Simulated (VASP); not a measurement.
# ScW (Pm-3m) in VASP: further runs

Runs on ScW. Level: PBEsol. Tasks: single point, relaxation of cell and atoms.

All numbers are computed with VASP 6.6.1; they aren't measurements. Logs are shortened: lines on timing, memory, paths and dates and some standing lists are left out, and cuts for length are marked.

### 1 The cell of the first run

Symmetry: Pm-3m, No. 221, cubic system. Conventional cell: a = 3.272 Å, b = 3.272 Å, c = 3.272 Å, α = 90.00°, β = 90.00°, γ = 90.00°. Within 3.7 Å of Sc (site symmetry m-3m) lie 8 W at 2.83 Å and 6 Sc at 3.27 Å. W (site symmetry m-3m) has 8 Sc at 2.83 Å and 6 W at 3.27 Å within 3.7 Å.

### 2 Single point, PBEsol

INCAR reads:

```
SYSTEM = ScW
  PREC = Accurate
  ENCUT = 520
  EDIFF = 1E-7
  ISMEAR = 0
  SIGMA = 0.05
  LREAL = .False.
  LASPH = .True.
  NELM = 80
  ALGO = Normal
  ISIF = 2
  LWAVE = .False.
  LCHARG = .True.
  GGA = PS
  LELF = .True.
  LVHAR = .True.
  NBANDS = 20
```

KPOINTS reads:

```
regular mesh
0
Gamma
  7 7 7
  0 0 0
```

POSCAR reads:

```
ScW
1.0
    3.2724434193      0.0000000000      0.0000000000
    0.0000000000      3.2724434193      0.0000000000
    0.0000000000      0.0000000000      3.2724434193
Sc W
1 1
Direct
    0.0000000000      0.0000000000      0.0000000000
    0.5000000000      0.5000000000      0.5000000000
```

Potentials or basis: VASP PAW PBE potentials, release 64 (Sc_sv, W_sv).

Launch:

```bash
cat potpaw_PBE.64/Sc_sv/POTCAR potpaw_PBE.64/W_sv/POTCAR > POTCAR
mpirun -np 1 vasp_std > vasp.out
```

OUTCAR:

```text
SYSTEM = ScW
   PREC = Accurate
   ENCUT = 520
   EDIFF = 1E-7
   ISMEAR = 0
   LREAL = .False.
   LASPH = .True.
   NELM = 80
   ISIF = 2
   GGA = PS

 ion  position               nearest neighbor table
   1  0.000  0.000  0.000-   2 2.83   2 2.83   2 2.83   2 2.83   2 2.83   2 2.83   2 2.83   2 2.83

   2  0.500  0.500  0.500-   1 2.83   1 2.83   1 2.83   1 2.83   1 2.83   1 2.83   1 2.83   1 2.83

  LATTYP: Found a simple cubic cell.
 ALAT       =     3.2724434193

  Lattice vectors:

 A1 = (   3.2724434193,   0.0000000000,   0.0000000000)
 A2 = (   0.0000000000,   3.2724434193,   0.0000000000)
 A3 = (   0.0000000000,   0.0000000000,   3.2724434193)

Analysis of symmetry for initial positions (statically):
=====================================================================
 Subroutine PRICEL returns:
 Original cell was already a primitive cell.

 Routine SETGRP: Setting up the symmetry group for a
 simple cubic supercell.

 Subroutine GETGRP returns: Found 48 space group operations
 (whereof 48 operations were pure point group operations)
 out of a pool of 48 trial point group operations.

The static configuration has the point symmetry O_h .

Analysis of symmetry for dynamics (positions and initial velocities):
=====================================================================
 Subroutine PRICEL returns:
 Original cell was already a primitive cell.

 Routine SETGRP: Setting up the symmetry group for a
 simple cubic supercell.

 Subroutine GETGRP returns: Found 48 space group operations
 (whereof 48 operations were pure point group operations)
 out of a pool of 48 trial point group operations.

The dynamic configuration has the point symmetry O_h .

 Subroutine INISYM returns: Found 48 space group operations
 (whereof 48 operations are pure point group operations),
 and found     1 'primitive' translations

----------------------------------------------------------------------------------------

                                     Primitive cell

  volume of cell :      35.0442

  direct lattice vectors                    reciprocal lattice vectors
     3.272443419  0.000000000  0.000000000     0.305582060  0.000000000  0.000000000
     0.000000000  3.272443419  0.000000000     0.000000000  0.305582060  0.000000000
     0.000000000  0.000000000  3.272443419     0.000000000  0.000000000  0.305582060

  length of vectors
     3.272443419  3.272443419  3.272443419     0.305582060  0.305582060  0.305582060

  position of ions in fractional coordinates (direct lattice)
[... 72 lines left out ...]
   ENCUT  =  520.0 eV  38.22 Ry    6.18 a.u.   6.08  6.08  6.08*2*pi/ulx,y,z
   NELM   =     80;   NELMIN=  2; NELMDL= -5     # of ELM steps
   EDIFF  = 0.1E-06   stopping-criterion for ELM
   LREAL  =      F    real-space projection
   EDIFFG = 0.1E-05   stopping-criterion for IOM
   NSW    =      0    number of steps for IOM
   IBRION =     -1    ionic relax: 0-MD 1-quasi-New 2-CG
   NFREE  =      0    steps in history (QN), initial steepest desc. (CG)
   ISIF   =      2    stress and relaxation
   ISYM   =      2    0-nonsym 1-usesym 2-fastsym
   POTIM  = 0.5000    time-step for ionic-motion
   TEBEG  =    0.0;   TEEND  =   0.0 temperature during run
   PSTRESS=    0.0 pullay stress
   NELECT =      25.0000    total number of electrons
   NUPDOWN=      -1.0000    fix difference up-down
   EMIN   =  10.00;   EMAX   =-10.00  energy-range for DOS
   EFERMI =   0.00;   METHOD = LEGACY
   ISMEAR =     0;   SIGMA  =   0.05  broadening in eV -4-tet -1-fermi 0-gaus
   EFERMI_NEDOS =   21; number of points for ismear=-14 and -15
   IALGO  =     38    algorithm
   IMIX   =      4    mixing-type and parameters
     AMIX     =   0.40;   BMIX     =  1.00
     AMIX_MAG =   1.60;   BMIX_MAG =  1.00
  volume/ion in A,a.u.               =      17.52       118.25
  Fermi-wavevector in a.u.,A,eV,Ry     =   1.462792  2.764277 29.113223  2.139762
  Thomas-Fermi vector in A             =   2.578964
   LORBIT       =      0    0 simple, 1 ext, 2 COOP (PROOUT), +10 PAW based schemes
   GGA     = PS    functional components
   LHFCALC =     F    Hartree Fock is set to
   AEXX    =    0.0000 exact exchange contribution
   IVDW    =     0    specifies the selected vdW correction
   LEPSILON=     F    determine dielectric tensor
   LRPA    =     F    only Hartree local field effects (RPA)
 non-spin polarized calculation
 Gauss-broadening in eV      SIGMA  =   0.05
  energy-cutoff  :      520.00
  volume of cell :       35.04
 maximum number of plane-waves:       961
   NGX = 13   NGY = 13   NGZ = 13

 number of electron      25.0000000 magnetization

 Free energy of the ion-electron system (eV)
  ---------------------------------------------------
  ext. energy  EPLUGINS =         0.00000000
  ---------------------------------------------------
  free energy    TOTEN  =       -19.19658360 eV

  energy without entropy =      -19.19183990  energy(sigma->0) =      -19.19421175

 E-fermi :   7.3571     XC(G=0): -12.3404

 val. band max:        7.3421475200   @ k =   0.4286   0.1429   0.0000
 cond. band min:       7.3943881798   @ k =   0.4286   0.4286   0.2857
 fundamental gap:      0.0522406598
 Fermi energy:         7.3570757528

 k-point     1 :       0.0000    0.0000    0.0000
  band No.  band energies     occupation
      1     -65.9660      2.00000
      2     -40.4673      2.00000
      3     -30.1245      2.00000
      4     -30.1245      2.00000
      5     -30.1245      2.00000
      6     -19.1577      2.00000
[... 449 lines left out ...]
     19      14.5900      0.00000
     20      16.9938      0.00000

------------------------ aborting loop because EDIFF is reached ----------------------------------------

  FORCE on cell =-STRESS in cart. coord.  units (eV):
  Direction    XX          YY          ZZ          XY          YZ          ZX
  --------------------------------------------------------------------------------------
  -------------------------------------------------------------------------------------
  Total        0.0700113      0.0700113      0.0700113     -0.0000000     -0.0000000     -0.0000000
  in kB        3.2008278      3.2008278      3.2008278     -0.0000000     -0.0000000     -0.0000000
  external PRESSURE =       3.2008278 kB  Pullay stress =       0.0000000 kB

 VOLUME and BASIS-vectors are now :
 -----------------------------------------------------------------------------
  energy-cutoff  :      520.00
  volume of cell :       35.04
      direct lattice vectors                 reciprocal lattice vectors
     3.272443419  0.000000000  0.000000000     0.305582060  0.000000000  0.000000000
     0.000000000  3.272443419  0.000000000     0.000000000  0.305582060  0.000000000
     0.000000000  0.000000000  3.272443419     0.000000000  0.000000000  0.305582060

 POSITION                                       TOTAL-FORCE (eV/Angst)
 -----------------------------------------------------------------------------------
      0.00000      0.00000      0.00000         0.000000      0.000000      0.000000
      1.63622      1.63622      1.63622         0.000000      0.000000      0.000000
 -----------------------------------------------------------------------------------
    total drift:                                0.000000      0.000000     -0.000000

  FREE ENERGIE OF THE ION-ELECTRON SYSTEM (eV)
  ---------------------------------------------------
  free  energy   TOTEN  =       -19.1965836001 eV

  energy  without entropy=      -19.1918399009  energy(sigma->0) =      -19.19421175
```

OSZICAR:

```text
N       E                     dE             d eps       ncg     rms          rms(c)
DAV:   1     0.243765366119E+03    0.24377E+03   -0.13220E+04   800   0.138E+03
DAV:   2    -0.103037252138E+02   -0.25407E+03   -0.25023E+03   808   0.469E+02
DAV:   3    -0.199627943506E+02   -0.96591E+01   -0.90450E+01  1236   0.934E+01
DAV:   4    -0.202796401971E+02   -0.31685E+00   -0.31476E+00  1144   0.147E+01
DAV:   5    -0.202818589746E+02   -0.22188E-02   -0.22187E-02  1016   0.128E+00    0.178E+01
DAV:   6    -0.193790154124E+02    0.90284E+00   -0.14294E+00  1064   0.138E+01    0.665E+00
DAV:   7    -0.192046714746E+02    0.17434E+00   -0.53865E-01  1060   0.779E+00    0.679E-01
DAV:   8    -0.191987087086E+02    0.59628E-02   -0.18324E-02   968   0.112E+00    0.387E-01
DAV:   9    -0.191965981041E+02    0.21106E-02   -0.39494E-03   980   0.694E-01    0.101E-01
DAV:  10    -0.191965873630E+02    0.10741E-04   -0.22789E-04  1180   0.160E-01    0.581E-02
DAV:  11    -0.191965837317E+02    0.36312E-05   -0.11601E-05   920   0.411E-02    0.136E-02
DAV:  12    -0.191965839336E+02   -0.20186E-06   -0.17574E-06  1068   0.129E-02    0.182E-03
DAV:  13    -0.191965836294E+02    0.30422E-06   -0.31864E-08   444   0.198E-03    0.451E-04
DAV:  14    -0.191965836001E+02    0.29259E-07   -0.78037E-09   428   0.141E-03
   1 F= -.19196584E+02 E0= -.19194212E+02  d E =-.474370E-02
```

stdout:

```text
POSCAR found type information on POSCAR ScW
 POSCAR found :  2 types and       2 ions
 scaLAPACK will be used
 -----------------------------------------------------------------------------
|                                                                             |
|                                                                             |
|     You enforced a specific xc type in the INCAR file but a different       |
|     I HOPE YOU KNOW WHAT YOU ARE DOING!                                     |
|                                                                             |
 -----------------------------------------------------------------------------

 LDA part: xc-table for (Slater+PW92), standard interpolation
 POSCAR, INCAR and KPOINTS ok, starting setup
 FFT: planning ... GRIDC
 FFT: planning ... GRID_SOFT
 FFT: planning ... GRID
 WAVECAR not read
 entering main loop
```

It took 8.9 s on 1 thread of Intel Xeon 6975P-C, shared host; peak memory 0.14 GiB.

What came out:

```
Free energy : -19.1966 eV
Pressure    : 0.3 GPa
```

Caveat: the PAW data sets were made with another functional, which shifts forces and pressure a little; spin-orbit coupling is left out, which moves the levels of the heavy elements.

### 3 Relaxation of cell and atoms, PBEsol

This run uses another cell than the first one, of 20.00 Å³/atom, 1.141 times its volume.

INCAR reads:

```
PREC = Accurate
ENCUT = 600
EDIFF = 1E-6
ISMEAR = 0
SIGMA = 0.05
LREAL = F
LASPH = T
NELM = 60
ALGO = Normal
ISIF = 3
LWAVE = F
LCHARG = F
GGA = PS
IBRION = 2
NSW = 80
EDIFFG = -0.02
```

KPOINTS reads:

```
Automatic mesh
0
Gamma
  7 7 7
```

POSCAR reads:

```
ScW
1.0
    3.4200000000      0.0000000000      0.0000000000
    0.0000000000      3.4200000000      0.0000000000
    0.0000000000      0.0000000000      3.4200000000
Sc W
1 1
Direct
    0.0000000000      0.0000000000      0.0000000000
    0.5000000000      0.5000000000      0.5000000000
```

Potentials or basis: VASP PAW PBE potentials, release 64 (Sc_sv, W_sv).

Launch:

```bash
cat potpaw_PBE.64/Sc_sv/POTCAR potpaw_PBE.64/W_sv/POTCAR > POTCAR
mpirun -np 1 vasp_std > vasp.out
```

It took 41 s on 1 thread of Intel Xeon 6975P-C, shared host; peak memory 0.18 GiB.

Results (log left out):

| Property | Result |
| --- | --- |
| Free energy | -19.1979 eV |
| Relaxed volume | 17.58 Å³/atom |
| Relaxed cell | a = 3.276 Å, b = 3.276 Å, c = 3.276 Å, α = 90.00°, β = 90.00°, γ = 90.00° |
| Space group after relaxing (to 0.05 Å) | Pm-3m (No. 221) |
| Energy gained by relaxing | 120.8 meV/atom |
| Ionic steps | 4 |
| Pressure after relaxing | -0.1 GPa |

The path:
```csv
step,energy change (eV),largest force (eV/Å),pressure (GPa),volume (Å³)
1,0.0000,0.0000,-14.39,40.00
2,0.1067,0.0000,26.99,30.48
3,-0.2415,0.0000,-0.55,35.28
4,-0.2417,0.0000,-0.10,35.16
```

Final structure:
```xyz
2
Lattice="3.2761 0.0000 0.0000 0.0000 3.2761 0.0000 0.0000 0.0000 3.2761" Properties=species:S:1:pos:R:3 pbc="T T T"
Sc    0.0000    0.0000    0.0000
W     1.6380    1.6380    1.6380
```

Levels at points of the mesh, in eV from the Fermi level:
```csv
k point,band 9,band 10,band 11,band 12,band 13,band 14,band 15,band 16
"(0.00, 0.00, 0.00)",-6.99,-3.31,-3.31,0.78,0.78,0.78,3.89,3.89
```

Caveat: the PAW data sets were made with another functional, which shifts forces and pressure a little; spin-orbit coupling is left out, which moves the levels of the heavy elements.
